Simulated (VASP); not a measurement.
# NiPdO4 (a cell with a defect) in VASP: single point with revPBE

Aim: the single point of NiPdO4 (a cell with a defect) with revPBE.

Everything below comes from runs of VASP 6.6.1. Logs are shortened: lines on timing, memory, paths and dates and some standing lists are left out, and cuts for length are marked.

## (1) The crystal as given

The cell holds a defect, 6 atoms: a = 3.699 Å, b = 3.673 Å, c = 5.221 Å, α = 89.83°, β = 89.84°, γ = 89.59°.

The cell was built by a generator and needn't be a form met in nature.

## (2) Single point, revPBE, collinear spin, typed start

Input file INCAR:

```
SYSTEM = NiPdO4
ALGO     = Fast           ! electronic algorithm
EDIFF    = 1E-6           ! SCF threshold, eV
ENCUT    = 520            ! plane-wave cutoff, eV
GGA      = RE             ! functional
ISIF     = 2              ! what is computed and relaxed
ISMEAR   = 0              ! smearing method
ISPIN    = 2              ! spin polarisation
LASPH    = .True.         ! aspherical terms in the spheres
LCHARG   = .True.         ! write CHGCAR
LELF     = .True.         ! ELF
LMAXMIX  = 4              ! l up to which the mixer works
LORBIT   = 11             ! projections on sites
LREAL    = .False.        ! projectors in reciprocal space
LVHAR    = .True.       
LWAVE    = .False.        ! write WAVECAR
MAGMOM   = -0.4 -1.6 -0.4 -0.5 -0.4 -0.5 ! initial moments
NBANDS   = 35             ! bands
NELECT   = 46.0         
NELM     = 150            ! most SCF steps
PREC     = Accurate       ! precision mode
SIGMA    = 0.1844         ! smearing width, eV
```

Input file KPOINTS:

```
Automatic mesh
0
Gamma
  5 5 4
  0.5 0.5 0
```

Input file POSCAR:

```
NiPdO4
1.0
   -2.6063600000      0.0052860000      2.6249360000
    2.5880520000      0.0055570000      2.6066270000
    0.0002710000      5.2209520000      0.0108440000
Pd Ni O
1 1 4
Direct
    0.0045400000      0.9785920000      0.0038130000
    0.5083410000      0.5003710000      0.5012060000
    0.9900690000      0.4821580000      0.2477410000
    0.4887270000      0.9768070000      0.7422050000
    0.0064210000      0.5048750000      0.7401140000
    0.5173120000      0.0012260000      0.2676060000
```

Potentials or basis: VASP PAW PBE potentials, release 64 (Pd, Ni, O).

Run with:

```sh
$ cat potpaw_PBE.64/Pd/POTCAR potpaw_PBE.64/Ni/POTCAR potpaw_PBE.64/O/POTCAR > POTCAR
$ mpirun -np 1 vasp_std > vasp.out
```

OUTCAR:

```text
SYSTEM = NiPdO4
   EDIFF = 1E-6
   ENCUT = 520
   GGA = RE
   ISIF = 2
   ISMEAR = 0
   ISPIN = 2
   LASPH = .True.
   LORBIT = 11
   LREAL = .False.
   NELECT = 46.0
   NELM = 150
   PREC = Accurate

 ion  position               nearest neighbor table
   1  0.005  0.979  0.004-   3 2.22   5 2.22   3 2.25   4 2.25   6 2.27   6 2.35   4 2.35   5 2.37

   2  0.508  0.500  0.501-   4 2.16   6 2.20   6 2.21   3 2.22   5 2.23   5 2.23   4 2.30   3 2.33

   3  0.990  0.482  0.248-   2 2.22   1 2.22   1 2.25   2 2.33
   4  0.489  0.977  0.742-   2 2.16   1 2.25   2 2.30   1 2.35
   5  0.006  0.505  0.740-   1 2.22   2 2.23   2 2.23   1 2.37
   6  0.517  0.001  0.268-   2 2.20   2 2.21   1 2.27   1 2.35

  LATTYP: Found a triclinic cell.
 ALAT       =     3.6732204334
 B/A-ratio  =     1.4141390011
 C/A-ratio  =     1.4213585499
 COS(alpha) =     0.0000967559
 COS(beta)  =     0.0030233191
 COS(gamma) =     0.7020674656

  Lattice vectors:

 A1 = (   2.5880520000,   0.0055570000,   2.6066270000)
 A2 = (   5.1944120000,   0.0002710000,  -0.0183090000)
 A3 = (   0.0002710000,   5.2209520000,   0.0108440000)

Analysis of symmetry for initial positions (statically):
=====================================================================
 Subroutine PRICEL returns:
 Original cell was already a primitive cell.

 Routine SETGRP: Setting up the symmetry group for a
 triclinic supercell.

 Subroutine GETGRP returns: Found  1 space group operations
 (whereof  1 operations were pure point group operations)
 out of a pool of  2 trial point group operations.

The static configuration has the point symmetry C_1 .

Analysis of symmetry for dynamics (positions and initial velocities):
=====================================================================
 Subroutine PRICEL returns:
 Original cell was already a primitive cell.

 Routine SETGRP: Setting up the symmetry group for a
 triclinic supercell.

 Subroutine GETGRP returns: Found  1 space group operations
 (whereof  1 operations were pure point group operations)
 out of a pool of  2 trial point group operations.

The dynamic configuration has the point symmetry C_1 .

Analysis of structural, dynamic, and magnetic symmetry:
=====================================================================
 Subroutine PRICEL returns:
 Original cell was already a primitive cell.

 Routine SETGRP: Setting up the symmetry group for a
 triclinic supercell.

 Subroutine GETGRP returns: Found  1 space group operations
 (whereof  1 operations were pure point group operations)
 out of a pool of  2 trial point group operations.

The overall configuration has the point symmetry C_1 .

 Subroutine INISYM returns: Found  1 space group operations
 (whereof  1 operations are pure point group operations),
 and found     1 'primitive' translations

----------------------------------------------------------------------------------------

                                     Primitive cell

  volume of cell :      70.9382

  direct lattice vectors                    reciprocal lattice vectors
    -2.606360000  0.005286000  2.624936000    -0.191843168 -0.000385666  0.190476903
     2.588052000  0.005557000  2.606627000     0.193190726 -0.000408450  0.191824387
     0.000271000  5.220952000  0.010844000    -0.000011392  0.191536775 -0.000397021

  length of vectors
     3.699111974  3.673220433  5.220963269     0.270343116  0.272248818  0.191537187

  position of ions in fractional coordinates (direct lattice)
     0.004540000  0.978592000  0.003813000
     0.508341000  0.500371000  0.501206000
     0.990069000  0.482158000  0.247741000
     0.488727000  0.976807000  0.742205000
     0.006421000  0.504875000  0.740114000
     0.517312000  0.001226000  0.267606000

  ion indices of the primitive-cell ions
   primitive index   ion index
                 1           1
                 2           2
                 3           3
                 4           4
                 5           5
                 6           6

----------------------------------------------------------------------------------------

 KPOINTS: Automatic mesh

Automatic generation of k-mesh.
 Grid dimensions read from file:
 generate k-points for:    5    5    4

 Generating k-lattice:

  Cartesian coordinates                     Fractional coordinates (reciprocal lattice)
    -0.038368634 -0.000077133  0.038095381     0.200000000 -0.000000000  0.000000000
     0.038638145 -0.000081690  0.038364877     0.000000000  0.200000000  0.000000000
    -0.000002848  0.047884194 -0.000099255     0.000000000 -0.000000000  0.250000000

  Length of vectors
     0.054068623  0.054449764  0.047884297

  Shift w.r.t. Gamma in fractional coordinates (k-lattice)
     0.500000000  0.500000000  0.000000000

 Subroutine IBZKPT returns following result:
 ===========================================

 Found     51 irreducible k-points:

 Following reciprocal coordinates:
            Coordinates               Weight
  0.100000  0.100000  0.000000      2.000000
  0.300000  0.100000  0.000000      2.000000
  0.500000  0.100000  0.000000      2.000000
 -0.300000  0.100000  0.000000      2.000000
 -0.100000  0.100000  0.000000      2.000000
  0.100000  0.300000 -0.000000      2.000000
[... 16 lines left out ...]
 -0.100000  0.300000  0.250000      2.000000
  0.100000  0.500000  0.250000      2.000000
 [... further k-points ...]
   k-points           NKPTS =     51   k-points in BZ     NKDIM =     51   number of bands    NBANDS=     35
   number of dos      NEDOS =    301   number of ions     NIONS =      6
   total plane-waves  NPLWV =  31360
   dimension x,y,z NGX =    28 NGY =   28 NGZ =   40
   dimension x,y,z NGXF=    56 NGYF=   56 NGZF=   80
   ions per type =               1   1   4
   NGX,Y,Z   is equivalent  to a cutoff of  12.58, 12.67, 12.74 a.u.
   NGXF,Y,Z  is equivalent  to a cutoff of  25.17, 25.34, 25.47 a.u.
 SYSTEM =  NiPdO4
   PREC   = accura    normal or accurate (medium, high low for compatibility)
   ISTART =      0    job   : 0-new  1-cont  2-samecut
   ICHARG =      2    charge: 1-file 2-atom 10-const
   ISPIN  =      2    spin polarized calculation?
   LNONCOLLINEAR =      F non collinear calculations
   LSORBIT =      F    spin-orbit coupling
   LASPH  =      T    aspherical Exc in radial PAW
   ENCUT  =  520.0 eV  38.22 Ry    6.18 a.u.   6.88  6.83  9.71*2*pi/ulx,y,z
   NELM   =    150;   NELMIN=  2; NELMDL= -5     # of ELM steps
   EDIFF  = 0.1E-05   stopping-criterion for ELM
   LREAL  =      F    real-space projection
   EDIFFG = 0.1E-04   stopping-criterion for IOM
   NSW    =      0    number of steps for IOM
   IBRION =     -1    ionic relax: 0-MD 1-quasi-New 2-CG
   NFREE  =      0    steps in history (QN), initial steepest desc. (CG)
   ISIF   =      2    stress and relaxation
   ISYM   =      2    0-nonsym 1-usesym 2-fastsym
   POTIM  = 0.5000    time-step for ionic-motion
   TEBEG  =    0.0;   TEEND  =   0.0 temperature during run
   PSTRESS=    0.0 pullay stress
   NELECT =      46.0000    total number of electrons
   NUPDOWN=      -1.0000    fix difference up-down
   EMIN   =  10.00;   EMAX   =-10.00  energy-range for DOS
   EFERMI =   0.00;   METHOD = LEGACY
   ISMEAR =     0;   SIGMA  =   0.18  broadening in eV -4-tet -1-fermi 0-gaus
   EFERMI_NEDOS =   21; number of points for ismear=-14 and -15
   IALGO  =     68    algorithm
   IMIX   =      4    mixing-type and parameters
     AMIX     =   0.40;   BMIX     =  1.00
     AMIX_MAG =   1.60;   BMIX_MAG =  1.00
  volume/ion in A,a.u.               =      11.82        79.79
  Fermi-wavevector in a.u.,A,eV,Ry     =   1.416992  2.677726 27.318672  2.007866
  Thomas-Fermi vector in A             =   2.538269
   LORBIT       =     11    0 simple, 1 ext, 2 COOP (PROOUT), +10 PAW based schemes
   GGA     = RE    functional components
   LHFCALC =     F    Hartree Fock is set to
   AEXX    =    0.0000 exact exchange contribution
   IVDW    =     0    specifies the selected vdW correction
   LEPSILON=     F    determine dielectric tensor
   LRPA    =     F    only Hartree local field effects (RPA)
 spin polarized calculation
 RMM-DIIS sequential band-by-band and
 Gauss-broadening in eV      SIGMA  =   0.18
  energy-cutoff  :      520.00
  volume of cell :       70.94
 maximum number of plane-waves:      1936
   NGX = 13   NGY = 13   NGZ = 19

 number of electron      46.0000005 magnetization      -2.8959231

 Free energy of the ion-electron system (eV)
  ---------------------------------------------------
  ext. energy  EPLUGINS =         0.00000000
  ---------------------------------------------------
  free energy    TOTEN  =       -20.15245343 eV

  energy without entropy =      -20.07149390  energy(sigma->0) =      -20.11197367

 E-fermi :   4.5245     XC(G=0): -11.1532

 val. band max:        4.5197839126   @ k =  -0.3000  -0.1000   0.2500
 cond. band min:       4.5267275008   @ k =   0.1000   0.5000   0.2500
 fundamental gap:      0.0069435882
 Fermi energy:         4.5244554457

 spin component 1

 k-point     1 :       0.1000    0.1000    0.0000
  band No.  band energies     occupation
      1     -14.2972      1.00000
      2     -13.1868      1.00000
      3     -12.6434      1.00000
      4     -11.7848      1.00000
      5      -1.9541      1.00000
      6      -1.2298      1.00000
[... 27 lines left out ...]
     34      18.2534      0.00000
     35      19.1196      0.00000
[... 843 lines left out ...]
      5      -1.0290      1.00000
      6      -0.5793      1.00000
[... 27 lines left out ...]
     34      18.2484      0.00000
     35      19.1293      0.00000

 [... further k-points ...]

 spin component 2

 k-point     1 :       0.1000    0.1000    0.0000
  band No.  band energies     occupation
      1     -14.7678      1.00000
      2     -13.7087      1.00000
      3     -13.1878      1.00000
      4     -12.3674      1.00000
      5      -2.2407      1.00000
      6      -1.5682      1.00000
[... 27 lines left out ...]
     34      18.0240      0.00000
     35      18.8866      0.00000
[... 843 lines left out ...]
      5      -1.2591      1.00000
      6      -0.9156      1.00000
[... 27 lines left out ...]
     34      18.1645      0.00000
     35      18.9875      0.00000

 [... further k-points ...]

------------------------ aborting loop because EDIFF is reached ----------------------------------------

  FORCE on cell =-STRESS in cart. coord.  units (eV):
  Direction    XX          YY          ZZ          XY          YZ          ZX
  --------------------------------------------------------------------------------------
  -------------------------------------------------------------------------------------
  Total       15.7331937     14.9787906     15.7430856     -1.5427963      0.2802906     -0.4182154
  in kB      355.3424906    338.3038996    355.5659042    -34.8448703      6.3305107     -9.4456155
  external PRESSURE =     349.7374315 kB  Pullay stress =       0.0000000 kB

 VOLUME and BASIS-vectors are now :
 -----------------------------------------------------------------------------
  energy-cutoff  :      520.00
  volume of cell :       70.94
      direct lattice vectors                 reciprocal lattice vectors
    -2.606360000  0.005286000  2.624936000    -0.191843168 -0.000385666  0.190476903
     2.588052000  0.005557000  2.606627000     0.193190726 -0.000408450  0.191824387
     0.000271000  5.220952000  0.010844000    -0.000011392  0.191536775 -0.000397021

 POSITION                                       TOTAL-FORCE (eV/Angst)
 -----------------------------------------------------------------------------------
      2.52082      0.02537      2.56278         0.337263     -0.228094      0.189954
     -0.02980      2.62224      2.64408        -0.037481      0.037771     -0.019741
     -1.33256      1.30136      3.85836        -0.292135     -0.009315      0.225698
      1.25443      3.88303      3.83710         0.289589      0.287899      0.120379
      1.29011      3.86694      1.34090        -0.036198      0.081391     -0.355067
     -1.34506      1.39990      1.36401        -0.261037     -0.169651     -0.161222
 -----------------------------------------------------------------------------------
    total drift:                               -0.000229     -0.000519      0.000406

  FREE ENERGIE OF THE ION-ELECTRON SYSTEM (eV)
  ---------------------------------------------------
  free  energy   TOTEN  =       -20.1524534278 eV

  energy  without entropy=      -20.0714939032  energy(sigma->0) =      -20.11197367

 total charge

# of ion       s       p       d       tot
------------------------------------------
    1        0.376   0.483   8.387   9.246
    2        0.315   0.355   8.235   8.905
    3        1.605   3.331   0.000   4.936
    4        1.605   3.329   0.000   4.934
    5        1.604   3.329   0.000   4.933
    6        1.604   3.331   0.000   4.936
--------------------------------------------------
tot          7.109  14.158  16.623  37.890

 magnetization (x)

# of ion       s       p       d       tot
------------------------------------------
    1        0.010   0.008  -0.167  -0.149
    2        0.009   0.009  -1.432  -1.414
    3       -0.004  -0.262   0.000  -0.266
    4       -0.006  -0.312   0.000  -0.318
    5       -0.005  -0.291   0.000  -0.295
    6       -0.005  -0.301   0.000  -0.306
--------------------------------------------------
tot         -0.001  -1.148  -1.600  -2.749
```

Wall time 3.3 min (1 thread of Intel Xeon 6975P-C (Granite Rapids), shared host); peak memory 0.33 GiB.

What came out:

```
Free energy                                           : -20.1525 eV
Largest force                                         : 0.449 eV/Å
Band gap on the k mesh                                : none (metal or under the smearing width)
Net moment                                            : -2.90 μB per cell
Site moments                                          : Pd -0.15; Ni -1.41; O -0.27, -0.32, -0.29, -0.31 μB
Valence electrons inside the program's atomic spheres : Pd 9.25; Ni 8.90; O 4.94, 4.93
```

Forces on the atoms (eV/Å):
```
Pd   0.337 -0.228  0.190
Ni  -0.037  0.038 -0.020
O   -0.292 -0.009  0.226
O    0.290  0.288  0.120
O   -0.036  0.081 -0.355
O   -0.261 -0.170 -0.161
```

Levels at points of the mesh, in eV from the Fermi level:
Spin up:
```
           k point  band 20  band 21  band 22  band 23  band 24  band 25
(0.50, 0.50, 0.00)    -0.99    -0.60    -0.25     0.56     0.79     0.86
(0.50, 0.50, 0.50)    -0.99    -0.75    -0.44    -0.23    -0.12     0.78
```
Spin down:
```csv
k point,band 22,band 23,band 24,band 25,band 26,band 27
"(0.50, 0.50, 0.00)",-0.99,-0.37,-0.03,0.04,0.37,7.23
"(0.50, 0.50, 0.50)",-1.34,-1.17,-1.01,-0.24,0.41,7.59
```

Caveat: the cell carries a net charge on a neutralising background, which shifts energy and pressure; the cell is charged against a uniform background, so pressure and absolute levels hang on convention; the pressure on the cell as given is tens of GPa; the PAW data sets were made with another functional, which shifts forces and pressure a little; semilocal functionals often make such compounds metallic where correlation or magnetic order opens a gap, which also shifts bond lengths.
